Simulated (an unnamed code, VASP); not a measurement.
# Cross-check of Si4Ni3Pt between VASP and the unnamed code

Wanted: the spread between two codes on one cell, functional and k mesh. The cell is taken from a series of runs on this material, whose earlier steps may have relaxed, scaled, displaced or heated it; both programs get it as it stands.

Calculated with the unnamed code; plane waves, with VASP 6.6.1 beside it; PBEsol.

## Step 1: Starting point

The structure is monoclinic, space group Pm (No. 6). The conventional cell has a = 5.263 Å, b = 3.396 Å, c = 5.702 Å, α = 90.00°, β = 90.00°, γ = 90.00°. Nearest to Pt lie 6 Si at 2.32 to 2.44 Å. Nearest to Ni lie 6 Si at 2.32 to 2.44 Å. Ni has 6 Si at 2.32 to 2.44 Å nearest. Si has 4 Ni at 2.32 to 2.43 Å and 2 Pt at 2.44 Å nearest. Nearest to Si lie 5 Ni at 2.32 to 2.44 Å and 1 Pt at 2.43 Å. Farther neighbours are not listed.

Coordinates:

```xyz
8
Lattice="5.2628 0.0000 0.0000 0.0000 3.3960 0.0000 0.0000 0.0000 5.7021" Properties=species:S:1:pos:R:3 pbc="T T T"
Pt    0.0410    0.8490    1.0692
Ni    2.5904    2.5470    3.9203
Ni    2.6724    0.8490    1.7818
Ni    5.2218    2.5470    4.6328
Si    1.6908    2.5470    0.4704
Si    0.9406    0.8490    3.3214
Si    4.3222    2.5470    2.3806
Si    3.5719    0.8490    5.2316
```

## Step 2: VASP: relaxation of cell and atoms, PBEsol

The relaxed volume is the usual yardstick between codes: in a stiff, nearly cubic crystal its relative difference is about their pressure difference at one cell divided by the bulk modulus.

Lines of VASP's logs that name or quote its potential files are left out.

Contents of INCAR:

```
SYSTEM = Si4Ni3Pt
PREC = Accurate
ENCUT = 600
EDIFF = 1E-07
NELM = 120
ISMEAR = -1
SIGMA = 0.05
LREAL = .FALSE.
ALGO = Normal
GGA = PS
NBANDS = 36
LASPH = .TRUE.
LORBIT = 11
LWAVE = .FALSE.
LCHARG = .FALSE.
ISIF = 3
IBRION = 2
NSW = 80
EDIFFG = -0.005
GGA_COMPAT = .FALSE.
NELMIN = 4
KPAR = 2
```

Contents of POSCAR:

```
Si4Ni3Pt
1.0
    5.2627700200      0.0000000000      0.0000000000
    0.0000000000      3.3959623100      0.0000000000
    0.0000000000      0.0000000000      5.7020548000
Pt Ni Si
1 3 4
Direct
    0.0077900000      0.2500000000      0.1875200000
    0.4922100000      0.7500000000      0.6875200000
    0.5077900000      0.2500000000      0.3124800000
    0.9922100000      0.7500000000      0.8124800000
    0.3212800000      0.7500000000      0.0825000000
    0.1787200000      0.2500000000      0.5825000000
    0.8212800000      0.7500000000      0.4175000000
    0.6787200000      0.2500000000      0.9175000000
```

Contents of KPOINTS:

```
Automatic mesh
0
Gamma
7 10 6
0 0 0
```

The projector-augmented-wave data sets are Pt, Ni and Si (PBE family, release 64).

Run with:

```console
> mpirun -np 2 vasp_std
```

Numbers of over 12 decimals in the logs are rounded to 6 here.

Output:

```text
[banner, memory and clock lines left out]
running    2 mpi-ranks, on    1 nodes
 distrk:  each k-point on    1 cores,    2 groups
 distr:  one band on    1 cores,    1 groups

 POSCAR found type information on POSCAR PtNiSi
 POSCAR found :  3 types and       8 ions
|                                                                             |
|               ----> ADVICE to this user running VASP <----                  |
|                                                                             |
|     You enforced a specific xc type in the INCAR file but a different       |
|     [... a line on the potential file left out ...]
|     I HOPE YOU KNOW WHAT YOU ARE DOING!                                     |
|                                                                             |

 LDA part: xc-table for (Slater+PW92), standard interpolation
 POSCAR, INCAR and KPOINTS ok, starting setup
 FFT: planning ... GRIDC
 FFT: planning ... GRID_SOFT
 FFT: planning ... GRID
 WAVECAR not read
 entering main loop
       N       E                     dE             d eps       ncg     rms          rms(c)
DAV:   1     0.405790050538E+03    0.40579E+03   -0.27112E+04  9504   0.194E+03
DAV:   2    -0.175203226675E+02   -0.42331E+03   -0.40686E+03  9540   0.402E+02
DAV:   3    -0.577121557656E+02   -0.40192E+02   -0.38346E+02 10976   0.133E+02
DAV:   4    -0.595014168640E+02   -0.17893E+01   -0.17682E+01 11844   0.264E+01
DAV:   5    -0.595541091446E+02   -0.52692E-01   -0.52624E-01 11664   0.450E+00    0.303E+01
DAV:   6    -0.679637923095E+02   -0.84097E+01   -0.12946E+02 11876   0.172E+02    0.360E+01
DAV:   7    -0.529049821704E+02    0.15059E+02   -0.43547E+01 11336   0.135E+02    0.812E+00
DAV:   8    -0.533198174083E+02   -0.41484E+00   -0.86150E+00 13504   0.225E+01    0.594E+00
DAV:   9    -0.534744381626E+02   -0.15462E+00   -0.28572E+00 13808   0.392E+01    0.673E+00
DAV:  10    -0.531051787604E+02    0.36926E+00   -0.16884E+00 13176   0.255E+01    0.153E+00
DAV:  11    -0.530945539437E+02    0.10625E-01   -0.10558E-01 13464   0.389E+00    0.108E+00
DAV:  12    -0.530935232795E+02    0.10307E-02   -0.23964E-02 13988   0.342E+00    0.100E+00
DAV:  13    -0.530881709133E+02    0.53524E-02   -0.15930E-02 14536   0.282E+00    0.494E-01
DAV:  14    -0.530878761072E+02    0.29481E-03   -0.32658E-03 13840   0.749E-01    0.126E-01
DAV:  15    -0.530878817742E+02   -0.56670E-05   -0.30631E-04 13836   0.341E-01    0.825E-02
DAV:  16    -0.530878446621E+02    0.37112E-04   -0.10237E-04 13268   0.197E-01    0.213E-02
DAV:  17    -0.530878433330E+02    0.13291E-05   -0.15776E-05 14072   0.486E-02    0.876E-03
DAV:  18    -0.530878430944E+02    0.23857E-06   -0.14647E-06 10668   0.127E-02    0.252E-03
DAV:  19    -0.530878432131E+02   -0.11872E-06   -0.12818E-07  5904   0.434E-03    0.239E-03
DAV:  20    -0.530878431607E+02    0.52416E-07   -0.44695E-08  5592   0.351E-03
   1 F= -.53087843E+02 E0= -.53080225E+02  d E =-.530878E+02
[... from here on, the cycles between the ionic steps are left out ...]
   2 F= -.53334480E+02 E0= -.53326395E+02  d E =-.246636E+00
  13 F= -.53368921E+02 E0= -.53360673E+02  d E =-.205538E-03
  14 F= -.53368999E+02 E0= -.53360737E+02  d E =-.779735E-04
  15 F= -.53369001E+02 E0= -.53360737E+02  d E =-.798284E-04
  16 F= -.53369030E+02 E0= -.53360747E+02  d E =-.292882E-04
  17 F= -.53369043E+02 E0= -.53360747E+02  d E =-.415435E-04
  18 F= -.53369043E+02 E0= -.53360722E+02  d E =-.418035E-04
  19 F= -.53369046E+02 E0= -.53360739E+02  d E =-.446256E-04
  20 F= -.53369046E+02 E0= -.53360729E+02  d E =-.478502E-06
 trial-energy change:   -0.000000  1 .order   -0.000000   -0.000026    0.000025
 step:   0.7033(harm=  0.7033)  dis= 0.00029  next Energy=   -53.369052 (dE=-0.658E-05)
 bond charge predicted
       N       E                     dE             d eps       ncg     rms          rms(c)
DAV:   1    -0.533691131407E+02   -0.67049E-04   -0.14228E-03 11072   0.340E-01    0.718E-02
DAV:   2    -0.533691937622E+02   -0.80621E-04   -0.11167E-03 11848   0.548E-01    0.102E-01
DAV:   3    -0.533690553113E+02    0.13845E-03   -0.52093E-04 11660   0.431E-01    0.196E-02
DAV:   4    -0.533690570393E+02   -0.17280E-05   -0.51004E-05 14560   0.138E-01    0.220E-02
DAV:   5    -0.533690533653E+02    0.36739E-05   -0.16689E-05 14324   0.101E-01    0.991E-03
DAV:   6    -0.533690527765E+02    0.58881E-06   -0.36485E-06 14688   0.344E-02    0.408E-03
DAV:   7    -0.533690527004E+02    0.76170E-07   -0.14189E-06 11644   0.290E-02    0.236E-03
DAV:   8    -0.533690526604E+02    0.39953E-07   -0.27008E-07  5664   0.121E-02
  21 F= -.53369053E+02 E0= -.53360741E+02  d E =-.705135E-05
 curvature:  -0.63 expect dE=-0.790E-05 dE for cont linesearch -0.746E-07
 trial: gam= 0.79078 g(F)=  0.357E-05 g(S)=  0.904E-05 ort =-0.199E-05 (trialstep = 0.125E+01)
 search vector abs. value=  0.303E-04
 reached required accuracy - stopping structural energy minimisation
```

From OUTCAR (step 2):

```text
ion  position               nearest neighbor table
   1  0.008  0.250  0.188-   8 2.32   7 2.36   7 2.36   6 2.43   5 2.44   5 2.44   3 2.73   3 2.73
                             4 2.73   4 2.73
   2  0.492  0.750  0.688-   7 2.32   8 2.36   8 2.36   5 2.43   6 2.44   6 2.44   4 2.73   4 2.73
                             3 2.73   3 2.73
   3  0.508  0.250  0.312-   6 2.32   5 2.36   5 2.36   8 2.43   7 2.44   7 2.44   1 2.73   1 2.73
                             2 2.73   2 2.73
   4  0.992  0.750  0.812-   5 2.32   6 2.36   6 2.36   7 2.43   8 2.44   8 2.44   2 2.73   2 2.73
                             1 2.73   1 2.73
   5  0.321  0.750  0.083-   4 2.32   3 2.36   3 2.36   2 2.43   1 2.44   1 2.44   8 2.70   8 2.70

  LATTYP: Found a simple orthorhombic cell.
 ALAT       =     3.3959623100
 B/A-ratio  =     1.5497139072
 C/A-ratio  =     1.6790689294

 Subroutine GETGRP returns: Found  2 space group operations
 (whereof  1 operations were pure point group operations)

The static configuration has the point symmetry C_1 .
 The point group associated with its full space group is C_1h.

 Found    132 irreducible k-points:

   k-points           NKPTS =    132   k-points in BZ     NKDIM =    132   number of bands    NBANDS=     36

   dimension x,y,z NGX =    42 NGY =   28 NGZ =   48
   dimension x,y,z NGXF=    84 NGYF=   56 NGZF=   96

   ENCUT  =  600.0 eV  44.10 Ry    6.64 a.u.  10.51  6.78 11.39*2*pi/ulx,y,z

   NELECT =      56.0000    total number of electrons

 k-points in reciprocal lattice and weights: Automatic mesh
   0.00000000  0.00000000  0.00000000       0.002
   0.14285714  0.00000000  0.00000000       0.005
   0.28571429  0.00000000  0.00000000       0.005
   0.42857143  0.00000000  0.00000000       0.005
   0.00000000  0.10000000  0.00000000       0.005
   0.14285714  0.10000000  0.00000000       0.010
   0.28571429  0.10000000  0.00000000       0.010
   0.42857143  0.10000000  0.00000000       0.010
   0.00000000  0.20000000  0.00000000       0.005
[...]
0.28571429  0.50000000  0.50000000       0.005
   0.42857143  0.50000000  0.50000000       0.005

 average (electrostatic) potential at core
       1 -64.2479       2 -81.1809       3 -81.0039       4 -81.0630       5 -78.8624
       6 -78.8271       7 -78.8695       8 -78.9051

 E-fermi :  10.7610

 k-point     1 :       0.0000    0.0000    0.0000
  band No.  band energies     occupation
    ...
     24       8.6765      2.00000
     25       8.7465      2.00000
     26       9.4344      2.00000
     27       9.5625      2.00000
     28       9.7693      2.00000
     29      11.3746      0.00001
     30      12.3556      0.00000
     31      13.9186      0.00000
     32      14.5378      0.00000
     33      14.7872      0.00000
    ...

 k-point     2 :       0.1429    0.0000    0.0000
  band No.  band energies     occupation
    ...
     24       8.6793      2.00000
     25       8.7156      2.00000
     26       9.4074      2.00000
     27       9.7532      2.00000
     28       9.8516      2.00000
     29      11.8911      0.00000
     30      12.5753      0.00000
     31      13.7717      0.00000
     32      14.5738      0.00000
     33      14.6540      0.00000
    ...

 k-point     3 :       0.2857    0.0000    0.0000
  band No.  band energies     occupation
    ...
     24       8.6715      2.00000
     25       8.6866      2.00000
     26       9.1122      2.00000
     27      10.2744      1.99988
     28      10.4469      1.99627
     29      12.7607      0.00000
     30      13.1554      0.00000
     31      13.2681      0.00000
     32      14.2130      0.00000
     33      14.5912      0.00000
    ...

  Total       -0.0089967     -0.0245892     -0.0281525      0.0000000      0.0000000     -0.0032364
  in kB       -0.1428018     -0.3902976     -0.4468561      0.0000000      0.0000000     -0.0513700
  external PRESSURE =      -0.3266518 kB  Pullay stress =       0.0000000 kB

  energy-cutoff  :      600.00
  volume of cell :      100.94
      direct lattice vectors                 reciprocal lattice vectors
     5.221058648  0.000000000 -0.010664697     0.191532836  0.000000000  0.000390824
     0.000000000  3.406232186  0.000000000     0.000000000  0.293579517  0.000000000
    -0.011581542  0.000000000  5.675823652     0.000359884  0.000000000  0.176186617

 POSITION                                       TOTAL-FORCE (eV/Angst)
 -----------------------------------------------------------------------------------
      0.02621      0.85156      1.05890        -0.000124      0.000000      0.000480
      2.53839      2.55467      3.90726         0.002198      0.000000     -0.000567
      2.63611      0.85156      1.78391         0.001270      0.000000      0.003001
      5.18364      2.55467      4.56161        -0.002146      0.000000     -0.002762
      1.75377      2.55467      0.42668        -0.002729      0.000000      0.002196
      0.96758      0.85156      3.37681         0.001100      0.000000      0.002466
      4.22728      2.55467      2.43828         0.002694      0.000000     -0.001355
      3.50493      0.85156      5.10718        -0.002262      0.000000     -0.003459
 -----------------------------------------------------------------------------------
    total drift:                               -0.000304      0.000000      0.000112

  FREE ENERGIE OF THE ION-ELECTRON SYSTEM (eV)
  ---------------------------------------------------
  free  energy   TOTEN  =       -53.3690526604 eV

  energy  without entropy=      -53.3524287256  energy(sigma->0) =      -53.36074069

 reached required accuracy - stopping structural energy minimisation

 total charge
# of ion       s       p       d       tot
------------------------------------------
    1        0.747   0.843   8.176   9.767
    2        0.515   0.679   8.474   9.667
    3        0.475   0.606   8.454   9.535
    4        0.496   0.640   8.457   9.593
    5        0.753   0.852   0.000   1.605
    6        0.758   0.845   0.000   1.602
    7        0.752   0.862   0.000   1.614
    8        0.758   0.845   0.000   1.603
--------------------------------------------------
tot          5.253   6.172  33.561  44.986

[... 3 further parts left out ...]
```

This run has no spin polarisation, so a moment on Ni, if there is one, isn't seen. The run keeps the 2 symmetry operations of its start, so it cannot find a distortion of lower symmetry.

(Continued in part 2 of 2.)

[Lines on the potential files, build, host, timing and source positions are cut from VASP's logs without a mark.]

[Logs are printed without paths, hosts, clocks, repeated set-up lines and the standing remarks that a program may print on its own settings, such as how far it seeks lower states.]

[Hosts, paths, dates, database ids (printed as entryN), source tags and the programs' standing remarks are cut or masked in the printed files.]

[VASP runs that did not converge can be left out without a line of their own.]
